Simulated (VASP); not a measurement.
# HfGe (P4/mmm) in VASP: reference runs

Reference runs on HfGe: the cell as given.

Everything below comes from runs of VASP 6.6.1. Logs are shortened: lines on timing, memory, paths and dates and some standing lists are left out, and cuts for length are marked.

## 1. The structure

It takes space group P4/mmm (No. 123, tetragonal). Conventional cell: a = 3.444 Å, b = 3.444 Å, c = 6.823 Å, α = 90.00°, β = 90.00°, γ = 90.00°. Around Hf (site symmetry 4mm) lie 1 Ge at 2.18 Å and 1 Hf at 2.45 Å. Ge (site symmetry 4/mmm) has 2 Hf at 2.18 Å and 4 Ge at 2.44 Å as nearest neighbours. Ge (site symmetry 4/mmm) has 4 Ge at 2.44 Å as nearest neighbours.

The cell was built by a generator and needn't be a form met in nature.

## 2. Single point, PBE

File INCAR:

```
SYSTEM = HfGe
ALGO = Normal
EDIFF = 1E-7
ENCUT = 520
GGA = PE
ISIF = 2
ISMEAR = -1
LASPH = .True.
LCHARG = .False.
LREAL = .False.
LWAVE = .False.
NBANDS = 32
NELM = 100
PREC = Accurate
SIGMA = 0.05
```

File KPOINTS:

```
k-points
0
Gamma
  8 8 4
  0 0 0
```

File POSCAR:

```
HfGe
1.0
    3.4444634500      0.0000000000      0.0000000000
    0.0000000000      3.4444634500      0.0000000000
    0.0000000000      0.0000000000      6.8225094600
Hf Ge
2 2
Direct
    0.5000000000      0.5000000000      0.1797524800
    0.5000000000      0.5000000000      0.8202475200
    0.5000000000      0.5000000000      0.5000000000
    0.0000000000      0.0000000000      0.5000000000
```

Potentials or basis: VASP PAW PBE potentials, release 64 (Hf_pv, Ge_d).

Launch:

```
$ cat potpaw_PBE.64/Hf_pv/POTCAR potpaw_PBE.64/Ge_d/POTCAR > POTCAR
$ mpirun -np 1 vasp_std > vasp.out
```

OUTCAR:

```text
SYSTEM = HfGe
   EDIFF = 1E-7
   ENCUT = 520
   GGA = PE
   ISIF = 2
   ISMEAR = -1
   LASPH = .True.
   LREAL = .False.
   NELM = 100
   PREC = Accurate

 ion  position               nearest neighbor table
   1  0.500  0.500  0.180-   3 2.18   2 2.45   4 3.27   4 3.27   4 3.27   4 3.27
   2  0.500  0.500  0.820-   3 2.18   1 2.45   4 3.27   4 3.27   4 3.27   4 3.27
   3  0.500  0.500  0.500-   1 2.18   2 2.18   4 2.44   4 2.44   4 2.44   4 2.44
   4  0.000  0.000  0.500-   3 2.44   3 2.44   3 2.44   3 2.44   2 3.27   2 3.27   1 3.27   2 3.27
                             1 3.27   1 3.27   2 3.27   1 3.27

  LATTYP: Found a simple tetragonal cell.
 ALAT       =     3.4444634500
 C/A-ratio  =     1.9807176238

  Lattice vectors:

 A1 = (   3.4444634500,   0.0000000000,   0.0000000000)
 A2 = (   0.0000000000,   3.4444634500,   0.0000000000)
 A3 = (   0.0000000000,   0.0000000000,   6.8225094600)

Analysis of symmetry for initial positions (statically):
=====================================================================
 Subroutine PRICEL returns:
 Original cell was already a primitive cell.

 Routine SETGRP: Setting up the symmetry group for a
 simple tetragonal supercell.

 Subroutine GETGRP returns: Found 16 space group operations
 (whereof 16 operations were pure point group operations)
 out of a pool of 16 trial point group operations.

The static configuration has the point symmetry D_4h.

Analysis of symmetry for dynamics (positions and initial velocities):
=====================================================================
 Subroutine PRICEL returns:
 Original cell was already a primitive cell.

 Routine SETGRP: Setting up the symmetry group for a
 simple tetragonal supercell.

 Subroutine GETGRP returns: Found 16 space group operations
 (whereof 16 operations were pure point group operations)
 out of a pool of 16 trial point group operations.

The dynamic configuration has the point symmetry D_4h.

 Subroutine INISYM returns: Found 16 space group operations
 (whereof 16 operations are pure point group operations),
 and found     1 'primitive' translations

----------------------------------------------------------------------------------------

                                     Primitive cell

  volume of cell :      80.9445

  direct lattice vectors                    reciprocal lattice vectors
     3.444463450  0.000000000  0.000000000     0.290320979  0.000000000  0.000000000
     0.000000000  3.444463450  0.000000000     0.000000000  0.290320979  0.000000000
     0.000000000  0.000000000  6.822509460     0.000000000  0.000000000  0.146573633

  length of vectors
     3.444463450  3.444463450  6.822509460     0.290320979  0.290320979  0.146573633

  position of ions in fractional coordinates (direct lattice)
     0.500000000  0.500000000  0.179752480
     0.500000000  0.500000000  0.820247520
     0.500000000  0.500000000  0.500000000
     0.000000000  0.000000000  0.500000000

  ion indices of the primitive-cell ions
   primitive index   ion index
                 1           1
                 2           2
                 3           3
                 4           4

----------------------------------------------------------------------------------------

 KPOINTS: k-points

Automatic generation of k-mesh.
 Grid dimensions read from file:
 generate k-points for:    8    8    4

 Generating k-lattice:

  Cartesian coordinates                     Fractional coordinates (reciprocal lattice)
     0.036290122  0.000000000  0.000000000     0.125000000  0.000000000  0.000000000
     0.000000000  0.036290122  0.000000000     0.000000000  0.125000000  0.000000000
     0.000000000  0.000000000  0.036643408     0.000000000  0.000000000  0.250000000

  Length of vectors
     0.036290122  0.036290122  0.036643408

  Shift w.r.t. Gamma in fractional coordinates (k-lattice)
     0.000000000  0.000000000  0.000000000

 Subroutine IBZKPT returns following result:
 ===========================================

 Found     45 irreducible k-points:

 Following reciprocal coordinates:
            Coordinates               Weight
  0.000000  0.000000  0.000000      1.000000
  0.125000  0.000000  0.000000      4.000000
  0.250000  0.000000  0.000000      4.000000
  0.375000  0.000000  0.000000      4.000000
  0.500000  0.000000  0.000000      2.000000
  0.125000  0.125000  0.000000      4.000000
[... 16 lines left out ...]
  0.375000  0.125000  0.250000     16.000000
  0.500000  0.125000  0.250000      8.000000
 [... further k-points ...]
   k-points           NKPTS =     45   k-points in BZ     NKDIM =     45   number of bands    NBANDS=     32
   number of dos      NEDOS =    301   number of ions     NIONS =      4
   total plane-waves  NPLWV =  42336
   dimension x,y,z NGX =    28 NGY =   28 NGZ =   54
   dimension x,y,z NGXF=    56 NGYF=   56 NGZF=  108
   ions per type =               2   2
   NGX,Y,Z   is equivalent  to a cutoff of  13.51, 13.51, 13.16 a.u.
   NGXF,Y,Z  is equivalent  to a cutoff of  27.03, 27.03, 26.32 a.u.
 SYSTEM =  HfGe
   PREC   = accura    normal or accurate (medium, high low for compatibility)
   ISTART =      0    job   : 0-new  1-cont  2-samecut
   ICHARG =      2    charge: 1-file 2-atom 10-const
   ISPIN  =      1    spin polarized calculation?
   LNONCOLLINEAR =      F non collinear calculations
   LSORBIT =      F    spin-orbit coupling
   LASPH  =      T    aspherical Exc in radial PAW
   ENCUT  =  520.0 eV  38.22 Ry    6.18 a.u.   6.40  6.40 12.69*2*pi/ulx,y,z
   NELM   =    100;   NELMIN=  2; NELMDL= -5     # of ELM steps
   EDIFF  = 0.1E-06   stopping-criterion for ELM
   LREAL  =      F    real-space projection
   EDIFFG = 0.1E-05   stopping-criterion for IOM
   NSW    =      0    number of steps for IOM
   IBRION =     -1    ionic relax: 0-MD 1-quasi-New 2-CG
   NFREE  =      0    steps in history (QN), initial steepest desc. (CG)
   ISIF   =      2    stress and relaxation
   ISYM   =      2    0-nonsym 1-usesym 2-fastsym
   POTIM  = 0.5000    time-step for ionic-motion
   TEBEG  =    0.0;   TEEND  =   0.0 temperature during run
   PSTRESS=    0.0 pullay stress
   NELECT =      48.0000    total number of electrons
   NUPDOWN=      -1.0000    fix difference up-down
   EMIN   =  10.00;   EMAX   =-10.00  energy-range for DOS
   EFERMI =   0.00;   METHOD = LEGACY
   ISMEAR =    -1;   SIGMA  =   0.05  broadening in eV -4-tet -1-fermi 0-gaus
   EFERMI_NEDOS =   21; number of points for ismear=-14 and -15
   IALGO  =     38    algorithm
   IMIX   =      4    mixing-type and parameters
     AMIX     =   0.40;   BMIX     =  1.00
     AMIX_MAG =   1.60;   BMIX_MAG =  1.00
  volume/ion in A,a.u.               =      20.24       136.56
  Fermi-wavevector in a.u.,A,eV,Ry     =   1.375391  2.599112 25.738142  1.891700
  Thomas-Fermi vector in A             =   2.500731
   LORBIT       =      0    0 simple, 1 ext, 2 COOP (PROOUT), +10 PAW based schemes
   GGA     = PE    functional components
[... 5 lines left out ...]
 non-spin polarized calculation
  energy-cutoff  :      520.00
  volume of cell :       80.94
 maximum number of plane-waves:      2194
 NGX is ok and might be reduce to    28
   NGX = 13   NGY = 13   NGZ = 25

 number of electron      48.0000002 magnetization

 Free energy of the ion-electron system (eV)
  ---------------------------------------------------
  ext. energy  EPLUGINS =         0.00000000
  ---------------------------------------------------
  free energy    TOTEN  =       -22.38494061 eV

  energy without entropy =      -22.36082126  energy(sigma->0) =      -22.37288094

 E-fermi :   5.7862     XC(G=0): -11.1339

 val. band max:        5.7787389617   @ k =   0.3750   0.2500   0.5000
 cond. band min:       5.7909458293   @ k =   0.5000   0.5000   0.2500
 fundamental gap:      0.0122068676
 Fermi energy:         5.7861517624

 k-point     1 :       0.0000    0.0000    0.0000
  band No.  band energies     occupation
      1     -26.2254      2.00000
      2     -24.9500      2.00000
      3     -24.9500      2.00000
      4     -24.7358      2.00000
      5     -24.7358      2.00000
      6     -24.4522      2.00000
[... 24 lines left out ...]
     31       9.3166      0.00000
     32      10.1575      0.00000

 k-point     2 :       0.1250    0.0000    0.0000
  band No.  band energies     occupation
      1     -26.2220      2.00000
      2     -24.9786      2.00000
      3     -24.9477      2.00000
      4     -24.7614      2.00000
      5     -24.7337      2.00000
      6     -24.4499      2.00000
[... 24 lines left out ...]
     31       9.2069      0.00000
     32       9.9076      0.00000

 k-point     3 :       0.2500    0.0000    0.0000
  band No.  band energies     occupation
      1     -26.2137      2.00000
      2     -25.0470      2.00000
      3     -24.9421      2.00000
      4     -24.8226      2.00000
      5     -24.7286      2.00000
      6     -24.4444      2.00000
[... 24 lines left out ...]
     31       9.5720      0.00000
     32       9.6902      0.00000

 k-point     4 :       0.3750    0.0000    0.0000
  band No.  band energies     occupation
      1     -26.2054      2.00000
      2     -25.1144      2.00000
      3     -24.9366      2.00000
      4     -24.8830      2.00000
      5     -24.7235      2.00000
      6     -24.4389      2.00000
[... 24 lines left out ...]
     31       9.7119      0.00000
     32       9.7180      0.00000

 k-point     5 :       0.5000    0.0000    0.0000
  band No.  band energies     occupation
      1     -26.2019      2.00000
      2     -25.1421      2.00000
      3     -24.9342      2.00000
      4     -24.9078      2.00000
      5     -24.7214      2.00000
      6     -24.4367      2.00000
[... 584 lines left out ...]
     31      10.0362      0.00000
     32      10.1419      0.00000

 k-point    22 :       0.2500    0.1250    0.2500
  band No.  band energies     occupation
      1     -26.1570      2.00000
      2     -25.0473      2.00000
      3     -24.9734      2.00000
      4     -24.8169      2.00000
      5     -24.7504      2.00000
      6     -24.5262      2.00000
[... 24 lines left out ...]
     31       9.8626      0.00000
     32      10.4765      0.00000

 k-point    23 :       0.3750    0.1250    0.2500
  band No.  band energies     occupation
      1     -26.1490      2.00000
      2     -25.1142      2.00000
      3     -24.9675      2.00000
      4     -24.8773      2.00000
      5     -24.7452      2.00000
      6     -24.5204      2.00000
[... 24 lines left out ...]
     31       9.7951      0.00000
     32      10.8417      0.00000

 k-point    24 :       0.5000    0.1250    0.2500
  band No.  band energies     occupation
      1     -26.1457      2.00000
      2     -25.1417      2.00000
      3     -24.9651      2.00000
      4     -24.9020      2.00000
      5     -24.7430      2.00000
      6     -24.5180      2.00000
[... 24 lines left out ...]
     31      10.3997      0.00000
     32      10.7847      0.00000

 [... further k-points ...]

------------------------ aborting loop because EDIFF is reached ----------------------------------------

  FORCE on cell =-STRESS in cart. coord.  units (eV):
  Direction    XX          YY          ZZ          XY          YZ          ZX
  --------------------------------------------------------------------------------------
  -------------------------------------------------------------------------------------
  Total        3.2021273      3.2021273     37.9031872      0.0000000      0.0000000      0.0000000
  in kB       63.3814054     63.3814054    750.2379087      0.0000000      0.0000000      0.0000000
  external PRESSURE =     292.3335732 kB  Pullay stress =       0.0000000 kB

 VOLUME and BASIS-vectors are now :
 -----------------------------------------------------------------------------
  energy-cutoff  :      520.00
  volume of cell :       80.94
      direct lattice vectors                 reciprocal lattice vectors
     3.444463450  0.000000000  0.000000000     0.290320979  0.000000000  0.000000000
     0.000000000  3.444463450  0.000000000     0.000000000  0.290320979  0.000000000
     0.000000000  0.000000000  6.822509460     0.000000000  0.000000000  0.146573633

 POSITION                                       TOTAL-FORCE (eV/Angst)
 -----------------------------------------------------------------------------------
      1.72223      1.72223      1.22636        -0.000000      0.000000     -4.509511
      1.72223      1.72223      5.59615         0.000000      0.000000      4.509511
      1.72223      1.72223      3.41125        -0.000000     -0.000000      0.000000
      0.00000      0.00000      3.41125        -0.000000     -0.000000      0.000000
 -----------------------------------------------------------------------------------
    total drift:                                0.000000      0.000000      0.000000

  FREE ENERGIE OF THE ION-ELECTRON SYSTEM (eV)
  ---------------------------------------------------
  free  energy   TOTEN  =       -22.3849406147 eV

  energy  without entropy=      -22.3608212619  energy(sigma->0) =      -22.37288094
```

Wall time 2.9 min (1 thread of Intel Xeon Platinum 8375C at 2.90GHz (Ice Lake), shared host); peak memory 0.25 GiB.

Results:

* Free energy: -22.3849 eV
* Pressure: 29.2 GPa
* Largest force: 4.510 eV/Å
* Band gap on the k mesh: none (metal or under the smearing width)

Forces in eV/Å, atoms in the order of the input:
```
Hf   0.000  0.000 -4.510
Hf   0.000  0.000  4.510
Ge   0.000  0.000  0.000
Ge   0.000  0.000  0.000
```

Levels at points of the mesh, in eV from the Fermi level:
```tsv
k point	band 20	band 21	band 22	band 23	band 24	band 25	band 26	band 27	band 28	band 29
(0.00, 0.00, 0.00)	-3.00	-2.97	-2.97	-1.17	-0.53	0.25	2.02	2.02	2.85	3.44
(0.50, 0.00, 0.00)	-2.35	-1.92	-1.81	-0.87	-0.14	0.31	0.46	2.25	2.63	3.24
(0.50, 0.50, 0.00)	-6.88	-2.02	-0.84	-0.70	-0.42	-0.42	0.57	0.57	1.92	4.48
(0.00, 0.00, 0.50)	-2.73	-2.73	-2.61	-0.96	-0.26	-0.19	-0.16	0.62	0.62	3.57
(0.50, 0.00, 0.50)	-3.07	-1.59	-1.47	-0.51	-0.03	0.74	0.93	1.66	2.38	3.37
(0.50, 0.50, 0.50)	-6.79	-3.33	-2.72	-1.44	-1.44	0.96	1.95	1.95	2.72	4.69
```

Caveat: the pressure on the cell as given is tens of GPa; forces of over 1 eV/Å show positions far from the minimum, so gaps and moduli don't describe the material at rest.
